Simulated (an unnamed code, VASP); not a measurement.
## Cross-check of BeInCl3 between VASP and the unnamed code

One calculation is typed for both programs; each brings its own data sets. How far apart do they land? The cell is generated by rule, not measured, and may not be a known phase. Of the first pair: The cell is taken from a series of runs on this material, whose earlier steps may have relaxed, scaled, displaced or heated it; both programs get it as it stands.

Method: plane waves, with VASP 6.6.1 beside it; PBEsol, in the unnamed code.

## (1) Starting point

Symmetry: P4mm, No. 99, tetragonal system. Conventional cell: a = 4.428 Å, b = 4.428 Å, c = 5.432 Å, α = 90.00°, β = 90.00°, γ = 90.00°. In has 8 Cl at 3.13 to 3.20 Å nearest. Nearest to Be lie 5 Cl at 1.96 to 2.30 Å. Cl has 2 Be at 2.30 Å and 2 In at 3.13 Å nearest. Cl has 1 Be at 1.96 Å and 4 In at 3.20 Å nearest. Farther neighbours and most contacts between anions are not listed.

## (2) the unnamed code: relaxation of cell and atoms, PBEsol, pair 1

The unnamed code runs on its PAW soft_1 files.

The relaxed volume is the usual yardstick between codes: in a stiff, nearly cubic crystal its relative difference is about their pressure difference at one cell divided by the bulk modulus.

The input, input.yaml:

```yaml
crystal:
  lattice:
    - [4.4280333646, 0.0, 0.0]
    - [0.0, 4.4280333646, 0.0]
    - [0.0, 0.0, 5.4321482921]
  atoms:
    - { symbol: In, position: [0.0, 0.0, 0.935714386] }
    - { symbol: Be, position: [0.5, 0.5, 0.4161760119] }
    - { symbol: Cl, position: [0.5, 0.0, 0.5284276497] }
    - { symbol: Cl, position: [0.5, 0.5, 0.0561153081] }
    - { symbol: Cl, position: [0.0, 0.5, 0.5284276497] }
kpoints:
  mp_grid: { grid: [6, 6, 4] }
hamiltonian:
  xc: pbesol
  pseudopotentials: { kind: paw, paw: { folder: soft_1 }, xc_functional: pbe }
scf:
  occupations: { method: fixed }
output:
  forces: true
  stress: true
  eigenvalues: true
relax:
  adjacent_minimum: "off"
  f_tol: 0.001
  max_steps: 60
  cell: { stress_tol: 0.01 }
```

Run with:

```bash
> dft run input.yaml --threads 8 --pin off --max-ram 16384MiB --backend cpu --events-out ev --progress --plain --runs-dir out
```

Numbers of over 12 decimals in the logs are rounded to 6 here.

Log:

```text
Engine: dft, x86_64-unknown-linux-gnu
Pseudopotentials: kind: paw
Pseudopotential: In, paw, valence charge 13, recommended cutoff 420 eV (normal), soft_1/In.paw
Pseudopotential: Be, paw, valence charge 2, recommended cutoff 420 eV (normal), soft_1/Be.paw
Pseudopotential: Cl, paw, valence charge 7, recommended cutoff 420 eV (normal), soft_1/Cl.paw
Functional definition: PBEsol
  exchange = pbesol_x
  correlation = pbesol_c
Crystal: 5 atoms, lattice volume = 106.511 Å³
Basis set: ecut = 420 eV, 2083 PW (Γ), exchange–correlation on 60×60×80 points (8 copies of the dense FFT grid, shifted against one another)
Bands: 23, of which v1, the nominal top of the filled ones, is band 18 counted from 1 (17 counted from 0)
Symmetry: 8 space group operations
Space group: P4mm (ITA 99), of the structure as read, at distance tolerance 4.7e-5 Å
k-points: 30 of 144 (time reversal used)
Non-local potential: In, projectors of the file, l = 0: 2, l = 1: 2, l = 2: 2, l = 3: 1
Non-local potential: Be, projectors of the file, l = 0: 2, l = 1: 2, l = 2: 1
Non-local potential: Cl, projectors of the file, l = 0: 2, l = 1: 2, l = 2: 1
PAW form: soft (Blöchl's): semilocal exchange-correlation on the pseudo side does not see the compensation charge
PAW frozen core: In, regenerated for the run's functional, and the local potential with it (the file was generated under x = pbe(κ = 0.804, μ = 0.219515), c = pbe(β = 0.066725))
PAW frozen core: Be, regenerated for the run's functional, and the local potential with it (the file was generated under x = pbe(κ = 0.804, μ = 0.219515), c = pbe(β = 0.066725))
PAW frozen core: Cl, regenerated for the run's functional, and the local potential with it (the file was generated under x = pbe(κ = 0.804, μ = 0.219515), c = pbe(β = 0.066725))
PAW one-centre angular grid: In, 590 points (default); XC on 64 Gauss nodes
PAW one-centre angular grid: Be, 110 points (default); XC on 64 Gauss nodes
PAW one-centre angular grid: Cl, 110 points (default); XC on 64 Gauss nodes
Initial density: superposition of atomic densities (chi_scale 0.1, normalization cell, long waves kept (reshape's long-wave potential 0.08 eV rms))
Initial wavefunctions: pseudopotential atomic-orbital guess
Functional: x = pbesol(κ = 0.804, μ = 0.123457), c = pbesol(β = 0.046)
SCF iter   1: F=—  HF=-8804.685781 eV  |F-HF|=—  |Δ(HF+E_count)|=         —  Δρ=4.17e-2  dr2=3.53e0  ethr=3.10e-3  ⟨swp⟩=5.0  Hψ=2914  notcnv=0  defer=71
preconditioner: auto → Resta (q_TF=auto, 2.277 Å⁻¹)  ε∞=3.6  [insulator: Δε(μ)=1.825 eV  Ē_g=13.353 eV  n_scr=18 (ndim 8)  ℏωp=21.6 eV  f_vac=0.000  ε∞_Penn≈3.6]
SCF iter   2: F=—  HF=-8803.419706 eV  |F-HF|=—  |Δ(HF+E_count)|=    1.27e0  Δρ=1.59e-2  dr2=6.76e-1  ethr=3.10e-3  ⟨swp⟩=3.0  Hψ=1628  notcnv=0  defer=66
SCF iter   3: F=—  HF=-8803.139399 eV  |F-HF|=—  |Δ(HF+E_count)|=   2.80e-1  Δρ=4.85e-3  dr2=6.08e-2  ethr=1.88e-3  ⟨swp⟩=3.2  Hψ=1324  notcnv=0  defer=85
SCF iter   4: F=—  HF=-8803.113212 eV  |F-HF|=—  |Δ(HF+E_count)|=   2.62e-2  Δρ=8.18e-4  dr2=9.02e-4  ethr=1.69e-4  ⟨swp⟩=3.7  Hψ=1396  notcnv=0  defer=88
SCF iter   5: F=—  HF=-8803.113482 eV  |F-HF|=—  |Δ(HF+E_count)|=   2.70e-4  Δρ=2.69e-4  dr2=8.27e-5  ethr=2.51e-6  ⟨swp⟩=2.1  Hψ=1259  notcnv=0  defer=89
SCF iter   6: F=—  HF=-8803.113554 eV  |F-HF|=—  |Δ(HF+E_count)|=   7.23e-5  Δρ=5.06e-5  dr2=3.25e-6  ethr=2.30e-7  ⟨swp⟩=2.0  Hψ=1107  notcnv=0  defer=87
SCF iter   7: F=—  HF=-8803.113557 eV  |F-HF|=—  |Δ(HF+E_count)|=   2.34e-6  Δρ=1.23e-5  dr2=2.14e-7  ethr=9.04e-9  ⟨swp⟩=2.0  Hψ=1164  notcnv=0  defer=87
SCF iter   8: F=-8803.113557 eV  HF=-8803.113557 eV  |F-HF|=3.92e-9  |Δ(HF+E_count)|=   1.03e-7  Δρ=3.36e-6  dr2=1.53e-8  ethr=2.78e-10  ⟨swp⟩=12.9  Hψ=4531  notcnv=0
SCF 1 converged in 8 iterations: F = -8803.113557 eV  dr2 = 1.53e-8
  greatest PAW one-centre occupation: 0.984 electrons in one spin orbital (limit 2), on the In atom at site 0 (counted from 0), in its partial waves of l = 2
relax step   1: F+E_penalty+E_count = -8803.11355694 eV  Δ(F+E_penalty+E_count) = +0.000e0 eV  max|allowed force component| = 6.321e-4 eV/Å  Δτ_max = 0.0000 Å  P = +0.004 GPa  Ω = 106.511 Å³  (8 SCF iters, dr2 threshold 1.00e-7 eV, accepted)
Initial density: handed on by an earlier stage of this run
Initial wavefunctions: pseudopotential atomic-orbital guess (no wavefunctions were taken with the density)
iter 1 solved again at ethr=6.02e-7 eV; its pass at ethr=3.10e-3 eV (dr2=2.17e-4 eV) is discarded
SCF iter   1: F=—  HF=-8803.113508 eV  |F-HF|=—  |Δ(HF+E_count)|=         —  Δρ=5.72e-6  dr2=4.88e-8  ethr=6.02e-7  ⟨swp⟩=3.0  Hψ=5308  notcnv=0  defer=88
eigensolver tolerance schedule: the retry pair's looser diagonalisation over-reported the residual by 4440.15 of it (diagonalisation noise at 6.29 of the residual, at the tolerance the schedule requests for it); recorded, not acted on — ethr = c·dr2/N_el stays at c = 1.0e-1
preconditioner: auto → Resta (q_TF=auto, 2.277 Å⁻¹)  ε∞=3.9  [insulator: Δε(μ)=1.730 eV  Ē_g=12.673 eV  n_scr=18 (ndim 8)  ℏωp=21.6 eV  f_vac=0.000  ε∞_Penn≈3.9]
SCF iter   2: F=—  HF=-8803.113557 eV  |F-HF|=—  |Δ(HF+E_count)|=   4.89e-5  Δρ=2.79e-6  dr2=1.29e-8  ethr=1.36e-10  ⟨swp⟩=3.5  Hψ=1611  notcnv=0  defer=83
SCF iter   3: F=—  HF=-8803.113557 eV  |F-HF|=—  |Δ(HF+E_count)|=  1.02e-10  Δρ=1.81e-6  dr2=5.40e-9  ethr=3.60e-11  ⟨swp⟩=1.3  Hψ=677  notcnv=0  defer=83
SCF iter   4: F=—  HF=-8803.113557 eV  |F-HF|=—  |Δ(HF+E_count)|=   3.06e-9  Δρ=1.03e-6  dr2=1.81e-9  ethr=1.50e-11  ⟨swp⟩=2.2  Hψ=1181  notcnv=0  defer=83
SCF iter   5: F=—  HF=-8803.113557 eV  |F-HF|=—  |Δ(HF+E_count)|=  3.11e-10  Δρ=6.82e-7  dr2=7.33e-10  ethr=5.02e-12  ⟨swp⟩=1.7  Hψ=737  notcnv=0  defer=83
SCF iter   6: F=—  HF=-8803.113557 eV  |F-HF|=—  |Δ(HF+E_count)|=  1.62e-10  Δρ=2.92e-7  dr2=1.15e-10  ethr=2.04e-12  ⟨swp⟩=2.0  Hψ=859  notcnv=0  defer=83
SCF iter   7: F=—  HF=-8803.113557 eV  |F-HF|=—  |Δ(HF+E_count)|=  2.00e-11  Δρ=4.89e-8  dr2=2.77e-12  ethr=1.00e-12  ⟨swp⟩=2.0  Hψ=896  notcnv=0  defer=83
SCF iter   8: F=-8803.113557 eV  HF=-8803.113557 eV  |F-HF|=1.82e-12  |Δ(HF+E_count)|=    0.00e0  Δρ=9.67e-9  dr2=6.05e-14  ethr=1.00e-12  ⟨swp⟩=13.7  Hψ=4458  notcnv=0
SCF 2 converged in 8 iterations: F = -8803.113557 eV  dr2 = 6.05e-14
relax step   2: F+E_penalty+E_count = -8803.11355694 eV  Δ(F+E_penalty+E_count) = -4.420e-9 eV  max|allowed force component| = 6.458e-4 eV/Å  Δτ_max = 0.0000 Å  P = +0.004 GPa  Ω = 106.511 Å³  stress off target by 8.92e-3 GPa  SCF on the basis re-selected at this cell (its energy is not comparable with the rows above)  (8 SCF iters)
basis re-selected at this cell: Δ(F+E_penalty+E_count) = -4.420e-9 eV, ΔP = -0.000 GPa vs the last step (what re-selecting the basis moved, of the pressure what is left beyond the Pulay correction that the steps carried, after the strain that the cell walked since its last selection, with what the two solves' SCF thresholds leave and, on support functions, any second-order correction that the steps lacked; it is no m [...]
SCF converged after 8 iterations
Free energy (F): -8803.113557 eV
Harris-Foulkes:  -8803.113557 eV  (|F-HF|=1.82e-12)
Internal energy: -8803.113557 eV  (E = F + TS)
E sigma→0 (E₀):  -8803.113557 eV
Fermi energy:    5.199404 eV
--- Per-component energies (eV) ---
  E_band       = -103.143863
  E_kinetic    = 690.144315
  E_local      = -1824.076272  (includes V_loc(G=0)·N_el)
  E_nonlocal   = 426.794313
  E_hartree    = 670.028996
  E_xc         = -481.897121
  E_vxc        = -459.010668  (∫ρ·V_xc dr)
  E_paw        = -6112.344166  (= ΣΔE_a)
  E_vpaw       = -277.053990  (= ΣTr[D̂ρ^β])
  E_aug_tail   = 0.000450  (compensation charges beyond the density's cutoff)
  E_ewald      = -2172.244803
  E_core_change = 0.480731  (= ΣΔE_core)
  E_smearing   = -0.000000  (= −TS)
  E_closure    = -0.000000  (closes the sum)
  Σ components = -8803.113557   (vs F -8803.113557, Δ=0.00e0)
--- Forces (eV/Å), atoms counted from 1 ---
  atom   1  In    -0.00000000     0.00000000    -0.00064545
  atom   2  Be    -0.00000000     0.00000000     0.00014903
  atom   3  Cl     0.00000000     0.00000000     0.00001064
  atom   4  Cl    -0.00000000     0.00000000     0.00047685
  atom   5  Cl    -0.00000000     0.00000000     0.00001064
  max |Σ_I F_I| component: 1.71e-6 eV/Å
--- Stress (GPa, compression-positive) ---
        0.002015       0.000000      -0.000000
        0.000000       0.002015       0.000000
       -0.000000       0.000000       0.008915
  P = ⅓ Tr σ = 0.0043 GPa (0.043 kbar)
--- Band table (eV; the first three rows and the last of 30) ---
  k-point 0: bands = [... 14 lower, 2.8034, 2.8850, 3.3955, 3.3955, 6.9296, 9.9573, 10.1280, 10.1280, ... 1 higher]
  k-point 1: bands = [... 14 lower, 2.7595, 3.4270, 3.4270, 3.7229, 7.1731, 9.0284, 10.3385, 10.3385, ... 1 higher]
  k-point 2: bands = [... 14 lower, 2.7168, 3.4550, 3.4550, 4.3320, 7.1900, 8.4505, 10.4674, 10.4674, ... 1 higher]
  k-point 29: bands = [... 14 lower, 3.1952, 3.1952, 3.4108, 4.3759, 9.3300, 9.3300, 9.7292, 10.5395, ... 1 higher]
--- Relaxed structure (1 steps of the walk, 1 accepted, 1 SCFs on fresh bases) ---
  F+E_penalty+E_count = -8803.11355694 eV   max|allowed force component| = 6.458e-4 eV/Å   (the final SCF, on the basis selected at the relaxed cell)
  cell:  # Å, volume = 106.5107 Å³
    - [4.4280333646, 0.0, 0.0]
    - [0.0, 4.4280333646, 0.0]
    - [0.0, 0.0, 5.4321482921]
  atoms:
    - { symbol: In, position: [0.0, 0.0, 0.935714386] }
    - { symbol: Be, position: [0.5, 0.5, 0.416176] }
    - { symbol: Cl, position: [0.5, 0.0, 0.5284276497] }
    - { symbol: Cl, position: [0.5, 0.5, 0.0561153081] }
    - { symbol: Cl, position: [0.0, 0.5, 0.5284276497] }
```

Wall time 1.4 s (8 threads of Intel Xeon Platinum 8581C at 2.30GHz (Emerald Rapids), shared host); peak memory 0.53 GiB.

[end of part 1 of 3]

[Lines on the potential files, build, host, timing and source positions are cut from VASP's logs without a mark.]

[Logs are printed without paths, hosts, clocks, repeated set-up lines and the standing remarks that a program may print on its own settings, such as how far it seeks lower states.]

[Hosts, paths, dates, database ids (printed as entryN), source tags and the programs' standing remarks are cut or masked in the printed files.]

[VASP runs that did not converge can be left out without a line of their own.]
